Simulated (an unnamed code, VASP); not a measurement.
SrBrCl: VASP beside the unnamed code

The input INCAR:

```
PREC = Accurate
ENCUT = 520
EDIFF = 1E-6
ISMEAR = 0
SIGMA = 0.1
LREAL = False
LASPH = True
NELM = 100
ALGO = Normal
ISIF = 2
LWAVE = False
LCHARG = False
LDIPOL = True
IDIPOL = 3
DIPOL = 0.5 0.5 0.500
GGA = PE
IVDW = 12
NBANDS = 19
```

Contents of KPOINTS:

```
regular mesh
0
Gamma
  6 6 1
```

Contents of POSCAR:

```
SrBrCl
1.0
    4.1248392000      0.0000000000      0.0000000000
   -2.0624196000      3.5722155337      0.0000000000
    0.0000000000      0.0000000000     32.0000000000
Sr Cl Br
1 1 1
Direct
    0.0000000000      0.0000000000      0.5000000000
    0.3333333333      0.6666666667      0.5546644999
    0.6666666667      0.3333333333      0.4453355001
```

Input for the unnamed code:

```yaml
crystal:
  lattice:
    - [4.1248392, 0.0, 0.0]
    - [-2.0624196, 3.5722155337, 0.0]
    - [0.0, 0.0, 32.0]
  atoms:
    - { symbol: Sr, position: [0.0, 0.0, 0.5] }
    - { symbol: Cl, position: [0.3333333333, 0.6666666667, 0.5546644999] }
    - { symbol: Br, position: [0.6666666667, 0.3333333333, 0.4453355001] }
  periodic: [true, true, false]
basis:
  ecutwfc: 420
kpoints:
  mp_grid: { grid: [6, 6, 1] }
hamiltonian:
  xc: pbe
  dispersion: d3bj
scf:
  occupations: { method: gaussian, width: 0.1 }
output:
  forces: true
  stress: true
  eigenvalues: true
```

The cell was built by a generator and needn't be a form met in nature.

Alike in both runs: task single point; functional PBE; dispersion D3(BJ); k mesh 6 × 6 × 1; occupations gaussian, width 0.1 eV; no spin polarisation.

|  | VASP | unnamed code |
| --- | --- | --- |
| version | VASP 6.6.1 | unnamed code |
| potentials or method | VASP PAW PBE potentials, release 64 (Sr_sv, Cl, Br) | scalar-relativistic, plane waves, PAW |
| plane-wave cutoff (eV) | 520 | 420 |
| valence electrons in the cell | 24 | 24 |

VASP gave:

* gap on the k mesh at the Fermi level (eV): 4.97
* least direct gap on the mesh (eV): 5.27
* rms of the force components (eV/Å): 0.443

Q: Estimate the unnamed code's values.

A: gap on the k mesh at the Fermi level (eV): 4.98; least direct gap on the mesh (eV): 5.28; rms of the force components (eV/Å): 0.443.

Atom by atom the forces differ by 0.012 eV/Å (rms over components). The functional is the same, so the differences come from potentials, cutoffs and numerics.

A hybrid or GW would open this gap; PBE tends to underestimate it.
